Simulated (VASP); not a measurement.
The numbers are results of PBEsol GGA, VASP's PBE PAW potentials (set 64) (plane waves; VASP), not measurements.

Gaps are without spin-orbit coupling.

### Question
Order these relaxed crystals by band gap, smallest first: WS2, R3m (160); Nb2O5, C2/m (12); CdS, Fm-3m (225); NaLiZnS2, P3m1 (156).

### Answer
CdS, Fm-3m (225) (0.12 eV), WS2, R3m (160) (1.15 eV), NaLiZnS2, P3m1 (156) (1.84 eV), Nb2O5, C2/m (12) (2.12 eV)
